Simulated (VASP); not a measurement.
# H2Pb18O in VASP: single point with LDA

Aim: the single point of H2Pb18O with LDA.

Everything below comes from runs of VASP 6.6.1. Logs are shortened: lines on timing, memory, paths and dates and some standing lists are left out, and cuts for length are marked.

**1. The cell of the first run**

The cell holds a slab with vacuum, 21 atoms: a = 7.000 Å, b = 10.501 Å, c = 20.716 Å, α = 90.00°, β = 90.00°, γ = 60.00°.

**2. Single point, LDA**

INCAR

```
PREC = Accurate ; ENCUT = 520
EDIFF = 1E-6 ; ISMEAR = -1
SIGMA = 0.05 ; LREAL = False
LASPH = True ; NELM = 120
ALGO = Normal ; ISIF = 2
LWAVE = False ; LCHARG = False
NBANDS = 146 ; GGA_COMPAT = False
NELMDL = -8
```

KPOINTS

```
Automatic mesh
0
Gamma
  2 1 1
```

POSCAR

```
H2Pb18O
1.0
    7.0003570000      0.0000000000      0.0000000000
    5.2502680000      9.0937310000      0.0000000000
    0.0000000000      0.0000000000     20.7157680000
Pb O H
18 1 2
Direct
    0.1666693988      0.1111095105      0.0482724078
    0.6666724701      0.1111095105      0.0482724078
    0.1666662765      0.4444490386      0.0482724078
    0.6666693477      0.4444490386      0.0482724078
    0.1666714016      0.7777775701      0.0482724078
    0.6666601879      0.7777775701      0.0482724078
   -0.1665538214      0.2221860312      0.1860804774
    0.3335180314      0.2219990893      0.1861046136
   -0.1666464813      0.5554925696      0.1859839326
    0.3334362623      0.5554815730      0.1859115240
   -0.1665061617      0.8887551215      0.1861239226
    0.3332522884      0.8889860498      0.1859115240
    0.0013936587     -0.0015725119      0.3178013965
    0.5019600407     -0.0018474265      0.3178303599
    0.0014905313      0.3317670162      0.3178110510
    0.5020343808      0.3315030981      0.3178255327
    0.0010182144      0.6650845511      0.3178255327
    0.5021813302      0.6646996706      0.3189937250
    0.5907555289      0.6555285174      0.4460418750
    0.7035926407      0.5555145627      0.4353978091
    0.6591068903      0.7131286377      0.4341137630
```

Potentials or basis: VASP PAW LDA potentials, release 64 (Pb_d, O, H).

Launch:

```console
$ cat potpaw_LDA.64/Pb_d/POTCAR potpaw_LDA.64/O/POTCAR potpaw_LDA.64/H/POTCAR > POTCAR
$ mpirun -np 1 vasp_std > vasp.out
```

OUTCAR:

```text
PREC = Accurate
   ENCUT = 520
   EDIFF = 1E-6
   ISMEAR = -1
   LREAL = False
   LASPH = True
   NELM = 120
   ISIF = 2
   NELMDL = -8

 ion  position               nearest neighbor table
   1  0.167  0.111  0.048-  12 3.49   7 3.50   8 3.50   6 3.50   2 3.50   5 3.50   2 3.50   4 3.50
                             3 3.50
   2  0.667  0.111  0.048-   8 3.50   7 3.50  11 3.50   1 3.50   5 3.50   1 3.50   6 3.50   4 3.50
                             3 3.50
   3  0.167  0.444  0.048-  10 3.49   9 3.50   8 3.50   5 3.50   4 3.50   6 3.50   4 3.50   2 3.50
                             1 3.50
   4  0.667  0.444  0.048-  10 3.49   9 3.50   7 3.50   6 3.50   5 3.50   3 3.50   3 3.50   1 3.50
                             2 3.50
   5  0.167  0.778  0.048-  12 3.50  10 3.50  11 3.50   6 3.50   4 3.50   3 3.50   1 3.50   2 3.50
                             6 3.50
   6  0.667  0.778  0.048-  12 3.50   9 3.50  11 3.50   4 3.50   5 3.50   1 3.50   3 3.50   2 3.50
                             5 3.50
   7  0.833  0.222  0.186-  16 3.39  15 3.39  13 3.40   1 3.50   2 3.50   4 3.50  12 3.50   9 3.50
                             8 3.50  10 3.50   8 3.50  11 3.50
   8  0.334  0.222  0.186-  15 3.39  16 3.39  14 3.40   2 3.50   1 3.50  12 3.50   3 3.50  11 3.50
                             7 3.50   7 3.50  10 3.50   9 3.50
   9  0.833  0.555  0.186-  17 3.39  15 3.41  18 3.41   4 3.50   3 3.50   6 3.50   7 3.50  10 3.50
                            11 3.50  10 3.50  12 3.50   8 3.50
  10  0.333  0.555  0.186-  17 3.40  16 3.41  18 3.42   4 3.49   3 3.49   5 3.50   9 3.50  11 3.50
                             7 3.50   9 3.50  12 3.50   8 3.50
  11  0.833  0.889  0.186-  14 3.39  13 3.39  17 3.40   5 3.50   6 3.50   2 3.50   8 3.50  10 3.50
                            12 3.50   9 3.50  12 3.50   7 3.50
  12  0.333  0.889  0.186-  13 3.39  14 3.40  18 3.43   1 3.49   5 3.50   6 3.50   8 3.50   7 3.50
                            11 3.50  11 3.50  10 3.50   9 3.50
  13  0.001  0.998  0.318-  11 3.39  12 3.39   7 3.40  16 3.50  14 3.50  15 3.50  17 3.50  14 3.50
                            18 3.51
  14  0.502  0.998  0.318-  11 3.39  12 3.40   8 3.40  17 3.50  13 3.50  16 3.50  18 3.50  13 3.50
                            15 3.50
  15  0.001  0.332  0.318-   8 3.39   7 3.39   9 3.41  18 3.50  16 3.50  17 3.50  13 3.50  16 3.50
                            14 3.50
  16  0.502  0.332  0.318-   7 3.39   8 3.39  10 3.41  13 3.50  15 3.50  18 3.50  14 3.50  15 3.50
                            17 3.51
  17  0.001  0.665  0.318-   9 3.39  10 3.40  11 3.40  18 3.49  14 3.50  15 3.50  13 3.50  16 3.51
                            18 3.51
  18  0.502  0.665  0.319-  19 2.69   9 3.41  10 3.42  12 3.43  17 3.49  15 3.50  16 3.50  14 3.50
                            13 3.51  17 3.51
  19  0.591  0.656  0.446-  21 0.97  20 0.97  18 2.69
  20  0.704  0.556  0.435-  19 0.97
  21  0.659  0.713  0.434-  19 0.97

  LATTYP: Found a simple monoclinic cell.
 ALAT       =     7.0003570000
 B/A-ratio  =     2.9592445071
 C/A-ratio  =     1.3228757194
 COS(beta)  =    -0.1889822004

  Lattice vectors:

 A1 = (   7.0003570000,   0.0000000000,   0.0000000000)
 A2 = (   0.0000000000,   0.0000000000, -20.7157680000)
 A3 = (  -1.7500890000,   9.0937310000,   0.0000000000)

Analysis of symmetry for initial positions (statically):
=====================================================================
 Subroutine PRICEL returns:
 Original cell was already a primitive cell.

 Routine SETGRP: Setting up the symmetry group for a
 simple monoclinic supercell.

 Subroutine GETGRP returns: Found  1 space group operations
 (whereof  1 operations were pure point group operations)
 out of a pool of  4 trial point group operations.

The static configuration has the point symmetry C_1 .

Analysis of symmetry for dynamics (positions and initial velocities):
=====================================================================
 Subroutine PRICEL returns:
 Original cell was already a primitive cell.

 Routine SETGRP: Setting up the symmetry group for a
 simple monoclinic supercell.

 Subroutine GETGRP returns: Found  1 space group operations
 (whereof  1 operations were pure point group operations)
 out of a pool of  4 trial point group operations.

The dynamic configuration has the point symmetry C_1 .

 Subroutine INISYM returns: Found  1 space group operations
 (whereof  1 operations are pure point group operations),
 and found     1 'primitive' translations

----------------------------------------------------------------------------------------

                                     Primitive cell

  volume of cell :    1318.7526

  direct lattice vectors                    reciprocal lattice vectors
     7.000357000  0.000000000  0.000000000     0.142849858 -0.082474403  0.000000000
     5.250268000  9.093731000  0.000000000     0.000000000  0.109965865  0.000000000
     0.000000000  0.000000000 20.715768000     0.000000000  0.000000000  0.048272408

  length of vectors
     7.000357000 10.500536061 20.715768000     0.164948807  0.109965865  0.048272408

  position of ions in fractional coordinates (direct lattice)
     0.166669399  0.111109511  0.048272408
     0.666672470  0.111109511  0.048272408
     0.166666277  0.444449039  0.048272408
     0.666669348  0.444449039  0.048272408
     0.166671402  0.777777570  0.048272408
     0.666660188  0.777777570  0.048272408
[... 13 lines left out ...]
     0.703592641  0.555514563  0.435397809
     0.659106890  0.713128638  0.434113763

  ion indices of the primitive-cell ions
   primitive index   ion index
                 1           1
                 2           2
                 3           3
                 4           4
                 5           5
                 6           6
[... 13 lines left out ...]
                20          20
                21          21

----------------------------------------------------------------------------------------

 KPOINTS: Automatic mesh

Automatic generation of k-mesh.
 Grid dimensions read from file:
 generate k-points for:    2    1    1

 Generating k-lattice:

  Cartesian coordinates                     Fractional coordinates (reciprocal lattice)
     0.071424929 -0.041237202  0.000000000     0.500000000  0.000000000  0.000000000
     0.000000000  0.109965865  0.000000000     0.000000000  1.000000000  0.000000000
     0.000000000  0.000000000  0.048272408     0.000000000  0.000000000  1.000000000

  Length of vectors
     0.082474404  0.109965865  0.048272408

  Shift w.r.t. Gamma in fractional coordinates (k-lattice)
     0.000000000  0.000000000  0.000000000

 Subroutine IBZKPT returns following result:
 ===========================================

 Found      2 irreducible k-points:

 Following reciprocal coordinates:
            Coordinates               Weight
  0.000000  0.000000  0.000000      1.000000
  0.500000  0.000000  0.000000      1.000000
   k-points           NKPTS =      2   k-points in BZ     NKDIM =      2   number of bands    NBANDS=    146
   number of dos      NEDOS =    301   number of ions     NIONS =     21
   total plane-waves  NPLWV = 691200
   dimension x,y,z NGX =    54 NGY =   80 NGZ =  160
   dimension x,y,z NGXF=   108 NGYF=  160 NGZF=  320
   ions per type =              18   1   2
   NGX,Y,Z   is equivalent  to a cutoff of  12.82, 12.67, 12.84 a.u.
   NGXF,Y,Z  is equivalent  to a cutoff of  25.65, 25.33, 25.68 a.u.
 SYSTEM =  unknown system
   PREC   = accura    normal or accurate (medium, high low for compatibility)
   ISTART =      0    job   : 0-new  1-cont  2-samecut
   ICHARG =      2    charge: 1-file 2-atom 10-const
   ISPIN  =      1    spin polarized calculation?
   LNONCOLLINEAR =      F non collinear calculations
   LSORBIT =      F    spin-orbit coupling
   LASPH  =      T    aspherical Exc in radial PAW
   ENCUT  =  520.0 eV  38.22 Ry    6.18 a.u.  13.02 19.52 38.52*2*pi/ulx,y,z
   NELM   =    120;   NELMIN=  2; NELMDL= -8     # of ELM steps
   EDIFF  = 0.1E-05   stopping-criterion for ELM
   LREAL  =      F    real-space projection
   EDIFFG = 0.1E-04   stopping-criterion for IOM
   NSW    =      0    number of steps for IOM
   IBRION =     -1    ionic relax: 0-MD 1-quasi-New 2-CG
   NFREE  =      0    steps in history (QN), initial steepest desc. (CG)
   ISIF   =      2    stress and relaxation
   ISYM   =      2    0-nonsym 1-usesym 2-fastsym
   POTIM  = 0.5000    time-step for ionic-motion
   TEBEG  =    0.0;   TEEND  =   0.0 temperature during run
   PSTRESS=    0.0 pullay stress
   NELECT =     260.0000    total number of electrons
   NUPDOWN=      -1.0000    fix difference up-down
   EMIN   =  10.00;   EMAX   =-10.00  energy-range for DOS
   EFERMI =   0.00;   METHOD = LEGACY
   ISMEAR =    -1;   SIGMA  =   0.05  broadening in eV -4-tet -1-fermi 0-gaus
   EFERMI_NEDOS =   21; number of points for ismear=-14 and -15
   IALGO  =     38    algorithm
   IMIX   =      4    mixing-type and parameters
     AMIX     =   0.40;   BMIX     =  1.00
     AMIX_MAG =   1.60;   BMIX_MAG =  1.00
  volume/ion in A,a.u.               =      62.80       423.78
  Fermi-wavevector in a.u.,A,eV,Ry     =   0.952821  1.800571 12.352303  0.907869
  Thomas-Fermi vector in A             =   2.081420
   LORBIT       =      0    0 simple, 1 ext, 2 COOP (PROOUT), +10 PAW based schemes
   GGA     = CA    functional components
   LHFCALC =     F    Hartree Fock is set to
   AEXX    =    0.0000 exact exchange contribution
   IVDW    =     0    specifies the selected vdW correction
   LEPSILON=     F    determine dielectric tensor
   LRPA    =     F    only Hartree local field effects (RPA)
 non-spin polarized calculation
  energy-cutoff  :      520.00
  volume of cell :     1318.75
 maximum number of plane-waves:     35578
 NGX is ok and might be reduce to    54
   NGX = 27   NGY = 39   NGZ = 77

 number of electron     260.0000018 magnetization

 Free energy of the ion-electron system (eV)
  ---------------------------------------------------
  ext. energy  EPLUGINS =         0.00000000
  ---------------------------------------------------
  free energy    TOTEN  =       -86.84122055 eV

  energy without entropy =      -86.64553626  energy(sigma->0) =      -86.74337840

 E-fermi :   0.5011     XC(G=0):  -5.2298

 val. band max:        0.4606226863   @ k =   0.5000   0.0000   0.0000
 cond. band min:       0.5099991851   @ k =   0.5000   0.0000   0.0000
 fundamental gap:      0.0493764988
 Fermi energy:         0.5011400927

 k-point     1 :       0.0000    0.0000    0.0000
  band No.  band energies     occupation
      1     -21.3365      2.00000
      2     -16.5782      2.00000
      3     -16.5560      2.00000
      4     -16.5479      2.00000
      5     -16.5440      2.00000
      6     -16.5366      2.00000
[... 134 lines left out ...]
    141       2.1805      0.00000
    142       2.5545      0.00000

 k-point     2 :       0.5000    0.0000    0.0000
  band No.  band energies     occupation
      1     -21.3365      2.00000
      2     -16.5458      2.00000
      3     -16.5333      2.00000
      4     -16.5248      2.00000
      5     -16.5223      2.00000
      6     -16.5169      2.00000
[... 134 lines left out ...]
    141       2.1048      0.00000
    142       2.1322      0.00000
 [bands above 142 left out]

------------------------ aborting loop because EDIFF is reached ----------------------------------------

  FORCE on cell =-STRESS in cart. coord.  units (eV):
  Direction    XX          YY          ZZ          XY          YZ          ZX
  --------------------------------------------------------------------------------------
  -------------------------------------------------------------------------------------
  Total      -12.5312244     -3.1433610    -16.1147785     13.9800859     -2.0909865      0.6324408
  in kB      -15.2244201     -3.8189284    -19.5781473     16.9846691     -2.5403788      0.7683642
  external PRESSURE =     -12.8738319 kB  Pullay stress =       0.0000000 kB

 VOLUME and BASIS-vectors are now :
 -----------------------------------------------------------------------------
  energy-cutoff  :      520.00
  volume of cell :     1318.75
      direct lattice vectors                 reciprocal lattice vectors
     7.000357000  0.000000000  0.000000000     0.142849858 -0.082474403  0.000000000
     5.250268000  9.093731000  0.000000000     0.000000000  0.109965865  0.000000000
     0.000000000  0.000000000 20.715768000     0.000000000  0.000000000  0.048272408

 POSITION                                       TOTAL-FORCE (eV/Angst)
 -----------------------------------------------------------------------------------
      1.75010      1.01040      1.00000        -0.011236      0.058428      0.559171
      5.25030      1.01040      1.00000        -0.000443      0.051013      0.524407
      3.50020      4.04170      1.00000        -0.049334      0.142839      0.598918
      7.00040      4.04170      1.00000         0.040501      0.031880      0.534475
      5.25030      7.07290      1.00000        -0.047391      0.055440      0.550518
      8.75040      7.07290      1.00000        -0.014163      0.065044      0.564530
[... 13 lines left out ...]
      7.84200      5.05170      9.01960         0.138615     -0.608817      0.066201
      8.35810      6.48500      8.99300         0.517967      0.416847     -0.002377
 -----------------------------------------------------------------------------------
    total drift:                               -0.000467     -0.000269     -0.000911

  FREE ENERGIE OF THE ION-ELECTRON SYSTEM (eV)
  ---------------------------------------------------
  free  energy   TOTEN  =       -86.8412205547 eV

  energy  without entropy=      -86.6455362550  energy(sigma->0) =      -86.74337840
```

Run time: 28 min. Hardware: 1 thread of Intel Xeon 8259CL, shared host; peak memory 1 GiB.

Results:

* Free energy: -86.8412 eV
* Largest force: 0.665 eV/Å
* Band gap on the k mesh: zero (filled and empty bands overlap)

Forces in eV/Å, atoms in the order of the input:
```
Pb  -0.011  0.058  0.559
Pb   0.000  0.051  0.524
Pb  -0.049  0.143  0.599
Pb   0.041  0.032  0.534
Pb  -0.047  0.055  0.551
Pb  -0.014  0.065  0.565
Pb   0.027 -0.028 -0.103
Pb   0.005 -0.037 -0.108
Pb   0.008 -0.014 -0.151
Pb  -0.014 -0.009 -0.197
Pb   0.005 -0.036 -0.063
Pb  -0.013  0.026 -0.186
Pb  -0.012 -0.050 -0.475
Pb   0.047 -0.081 -0.421
Pb   0.009 -0.025 -0.444
Pb   0.042 -0.049 -0.425
Pb  -0.023 -0.031 -0.464
Pb  -0.143 -0.024 -0.539
O   -0.513  0.144  0.181
H    0.139 -0.609  0.066
H    0.518  0.417 -0.002
```

Caveat: the k points lie up to 0.62 Å⁻¹ apart; there is no dipole correction, which matters where the two faces differ; spin-orbit coupling is left out, which moves the levels of the heavy elements.

The gap in the log of VASP goes by the Fermi energy; the results here count the filled bands.